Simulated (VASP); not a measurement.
Calculation: PBEsol GGA, VASP's PBE PAW potentials (set 64) (plane waves; VASP 6.6.1).

A VASP calculation is set up with these files.

INCAR:
```
SYSTEM = C
PREC = Accurate
ENCUT = 620
EDIFF = 1E-6
NELM = 100
ALGO = Normal
LREAL = .FALSE.
LASPH = .TRUE.
ISMEAR = 0
SIGMA = 0.05
GGA = PS
LWAVE = .FALSE.
LCHARG = .FALSE.
IBRION = 2
ISIF = 3
NSW = 30
EDIFFG = -0.01
LATTICE_CONSTRAINTS = .FALSE. .FALSE. .TRUE.
```

File POSCAR:
```
C
1
    3.4851165187     0.0000000000     0.0000000000
    0.0000000000     2.4648640309     0.0000000000
    0.0000000000     0.0000000000     2.5554100566
C
4
Direct
  0.0000000000   0.0000000000   0.0000000000
  0.2500000000   0.0000000000   0.5000000000
  0.5000000000   0.5000000000   0.5000000000
  0.7500000000   0.5000000000   0.0000000000
```

**KPOINTS**
```
Automatic mesh
0
Gamma
  6 9 9
```

POTCAR, in this order: C (PBE.64 set). Program: vasp_std.

What VASP printed:

**OUTCAR**
```
 ion  position               nearest neighbor table
   1  0.000  0.000  0.000-   4 1.51   4 1.51   2 1.55   2 1.55
   2  0.250  0.000  0.500-   3 1.51   3 1.51   1 1.55   1 1.55
   3  0.500  0.500  0.500-   2 1.51   2 1.51   4 1.55   4 1.55
   4  0.750  0.500  0.000-   1 1.51   1 1.51   3 1.55   3 1.55
  LATTYP: Found a simple orthorhombic cell.
 ALAT       =     2.4648640309
 B/A-ratio  =     1.0367346939
 C/A-ratio  =     1.4139183643
 Subroutine PRICEL returns following result:
  LATTYP: Found a body centered orthorhombic cell.
 ALAT       =     2.4648640309
 B/A-ratio  =     1.0367346939
 C/A-ratio  =     1.4139183643
 Subroutine GETGRP returns: Found  8 space group operations
The static configuration has the point symmetry C_2v.
 The point group associated with its full space group is D_2h.
The dynamic configuration has the point symmetry C_2v.
 Subroutine INISYM returns: Found  8 space group operations
 Subroutine IBZKPT returns following result:
 Found    100 irreducible k-points:

 Following reciprocal coordinates:
            Coordinates               Weight
  0.000000  0.000000  0.000000      1.000000
  0.166667  0.000000  0.000000      2.000000
  0.333333  0.000000  0.000000      2.000000
  0.500000  0.000000  0.000000      1.000000
  0.000000  0.111111  0.000000      2.000000
  0.166667  0.111111  0.000000      4.000000
  0.333333  0.111111  0.000000      4.000000
  0.500000  0.111111  0.000000      2.000000
  0.000000  0.222222  0.000000      2.000000
  0.166667  0.222222  0.000000      4.000000
  0.333333  0.222222  0.000000      4.000000
  0.500000  0.222222  0.000000      2.000000
  0.000000  0.333333  0.000000      2.000000
  0.166667  0.333333  0.000000      4.000000
  0.333333  0.333333  0.000000      4.000000
  0.500000  0.333333  0.000000      2.000000
...
```

OSZICAR:
```
       N       E                     dE             d eps       ncg     rms          rms(c)
DAV:   1     0.374947304413E+02    0.37495E+02   -0.98697E+03  2400   0.152E+03
DAV:   2    -0.373454005846E+02   -0.74840E+02   -0.68440E+02  3416   0.234E+02
DAV:   3    -0.398649550273E+02   -0.25196E+01   -0.25037E+01  3120   0.410E+01
DAV:   4    -0.398881801246E+02   -0.23225E-01   -0.23181E-01  2988   0.422E+00
DAV:   5    -0.398886169472E+02   -0.43682E-03   -0.43671E-03  3004   0.499E-01    0.822E+00
DAV:   6    -0.388005429154E+02    0.10881E+01   -0.71685E-01  2676   0.681E+00    0.485E+00
DAV:   7    -0.384231968845E+02    0.37735E+00   -0.81586E-01  2760   0.742E+00    0.103E+00
DAV:   8    -0.384240479843E+02   -0.85110E-03   -0.15145E-02  2944   0.107E+00    0.375E-02
DAV:   9    -0.384240859998E+02   -0.38016E-04   -0.13526E-04  2952   0.110E-01    0.247E-02
DAV:  10    -0.384241025370E+02   -0.16537E-04   -0.10999E-05  2912   0.349E-02    0.293E-03
DAV:  11    -0.384241021708E+02    0.36623E-06   -0.46256E-07  2036   0.610E-03
   1 F= -.38424102E+02 E0= -.38424102E+02  d E =-.384241E+02
       N       E                     dE             d eps       ncg     rms          rms(c)
DAV:   1    -0.384389215111E+02   -0.14819E-01   -0.35708E+00  2888   0.187E+01    0.106E+00
DAV:   2    -0.384223967810E+02    0.16525E-01   -0.97540E-02  2836   0.294E+00    0.662E-01
DAV:   3    -0.384110772934E+02    0.11319E-01   -0.23786E-02  2892   0.159E+00    0.690E-02
DAV:   4    -0.384111592996E+02   -0.82006E-04   -0.19421E-03  2820   0.402E-01    0.534E-02
DAV:   5    -0.384111405462E+02    0.18753E-04   -0.42498E-05  2912   0.645E-02    0.657E-03
DAV:   6    -0.384111403543E+02    0.19190E-06   -0.22615E-06  2576   0.139E-02
   2 F= -.38411140E+02 E0= -.38411140E+02  d E =0.129618E-01
       N       E                     dE             d eps       ncg     rms          rms(c)
DAV:   1    -0.384476541842E+02   -0.36514E-01   -0.11686E+00  2856   0.106E+01    0.600E-01
DAV:   2    -0.384420904105E+02    0.55638E-02   -0.31491E-02  2796   0.168E+00    0.383E-01
DAV:   3    -0.384382912254E+02    0.37992E-02   -0.79750E-03  2908   0.918E-01    0.397E-02
DAV:   4    -0.384383162702E+02   -0.25045E-04   -0.64635E-04  2828   0.232E-01    0.297E-02
DAV:   5    -0.384383079708E+02    0.82994E-05   -0.14173E-05  2948   0.371E-02    0.300E-03
DAV:   6    -0.384383080512E+02   -0.80429E-07   -0.67359E-07  1712   0.768E-03
   3 F= -.38438308E+02 E0= -.38438308E+02  d E =-.142059E-01
       N       E                     dE             d eps       ncg     rms          rms(c)
DAV:   1    -0.384356967373E+02    0.26112E-02   -0.44228E-01  2568   0.652E+00    0.168E-01
DAV:   2    -0.384355510221E+02    0.14572E-03   -0.30683E-03  3024   0.513E-01    0.101E-01
DAV:   3    -0.384353682792E+02    0.18274E-03   -0.26276E-04  2768   0.149E-01    0.122E-02
DAV:   4    -0.384353685816E+02   -0.30237E-06   -0.93822E-06  2896   0.288E-02
   4 F= -.38435369E+02 E0= -.38435369E+02  d E =0.293947E-02
       N       E                     dE             d eps       ncg     rms          rms(c)
DAV:   1    -0.384396442520E+02   -0.42760E-02   -0.18643E-01  2548   0.423E+00    0.108E-01
DAV:   2    -0.384395781952E+02    0.66057E-04   -0.12778E-03  3016   0.333E-01    0.663E-02
DAV:   3    -0.384394958111E+02    0.82384E-04   -0.12222E-04  2752   0.101E-01    0.841E-03
DAV:   4    -0.384394956594E+02    0.15178E-06   -0.42653E-06  2892   0.193E-02
   5 F= -.38439496E+02 E0= -.38439496E+02  d E =-.118761E-02
```

OUTCAR:
```
------------------------ aborting loop because EDIFF is reached ----------------------------------------
  FORCE on cell =-STRESS in cart. coord.  units (eV):
  Direction    XX          YY          ZZ          XY          YZ          ZX
  --------------------------------------------------------------------------------------
  Total        3.3415125      3.7792566     -0.0156008      0.0000000      0.0000000      0.0000000
  in kB      247.1309516    279.5055454     -1.1538001      0.0000000      0.0000000      0.0000000
  external PRESSURE =     175.1608990 kB  Pullay stress =       0.0000000 kB
  volume of cell :       21.66
      direct lattice vectors                 reciprocal lattice vectors
     3.485116519  0.000000000  0.000000000     0.286934452  0.000000000  0.000000000
     0.000000000  2.464864031  0.000000000     0.000000000  0.405701892  0.000000000
     0.000000000  0.000000000  2.521832626     0.000000000  0.000000000  0.396537022
 POSITION                                       TOTAL-FORCE (eV/Angst)
 -----------------------------------------------------------------------------------
      0.00175      0.00000      0.00000         0.003024     -0.000000      0.000000
      0.86953      0.00000      1.26092        -0.003024     -0.000000      0.000000
      1.74430      1.23243      1.26092         0.003024      0.000000      0.000000
      2.61209      1.23243      0.00000        -0.003024      0.000000      0.000000
 -----------------------------------------------------------------------------------
    total drift:                                0.000000      0.000000      0.000000
  FREE ENERGIE OF THE ION-ELECTRON SYSTEM (eV)
  ---------------------------------------------------
  free  energy   TOTEN  =       -38.4394956594 eV

  energy  without entropy=      -38.4394956594  energy(sigma->0) =      -38.43949566

 reached required accuracy - stopping structural energy minimisation
```
(Selected blocks of OUTCAR.)

**CONTCAR**
```
C
   1.00000000000000
     3.4851165186999999    0.0000000000000000    0.0000000000000000
     0.0000000000000000    2.4648640308999998    0.0000000000000000
     0.0000000000000000    0.0000000000000000    2.5218326258864616
  C
     4
Direct
     0.0005007214635622    0.0000000000000000    0.0000000000000000
     0.2494992785364377    0.0000000000000000    0.5000000000000000
     0.5005007214635623    0.5000000000000000    0.5000000000000000
     0.7494992785364377    0.5000000000000000    0.0000000000000000
```

**OUTCAR**
```
 val. band max:       10.4962855421   @ k =   0.0000   0.0000   0.0000

 cond. band min:      14.2576539965   @ k =   0.1667   0.0000   0.0000


 Fermi energy:        10.7352632700

 k-point     1 :       0.0000    0.0000    0.0000
  band No.  band energies     occupation
      1     -11.7659      2.00000
      2      -2.7159      2.00000
      3      -2.4817      2.00000
      4       3.3895      2.00000
      5       3.9077      2.00000
      6      10.2729      2.00000
      7      10.3880      2.00000
      8      10.4963      2.00000
      9      14.4225      0.00000
     10      15.3860      0.00000
     11      15.7931      0.00000
     12      15.9341      0.00000

 k-point     2 :       0.1667    0.0000    0.0000
  band No.  band energies     occupation
      1     -11.4966      2.00000
      2      -5.2586      2.00000
      3       0.3035      2.00000
      4       3.6571      2.00000
      5       4.1680      2.00000
      6       9.2372      2.00000
      7       9.4750      2.00000
      8       9.8886      2.00000
      9      14.2577      0.00000
     10      15.7261      0.00000
     11      16.1887      0.00000
     12      17.0633      0.00000

 k-point     3 :       0.3333    0.0000    0.0000
  band No.  band energies     occupation
      1     -10.6921      2.00000
      2      -7.5387      2.00000
      3       3.2420      2.00000
      4       4.4494      2.00000
      5       4.9374      2.00000
      6       7.4085      2.00000
      7       7.7763      2.00000
      8       8.2708      2.00000
      9      14.3044      0.00000
     10      15.2213      0.00000
     11      18.0548      0.00000
     12      19.5755      0.00000

 k-point     4 :       0.5000    0.0000    0.0000
  band No.  band energies     occupation
      1      -9.3647      2.00000
      2      -9.3647      2.00000
      3       5.7290      2.00000
      4       5.7290      2.00000
      5       5.9750      2.00000
      6       5.9750      2.00000
...
```

The compound is C in the diamond structure. This cell is a film held at an in-plane strain of -2 % and -2 %. Symmetry was kept, so distortions that lower it aren't found.
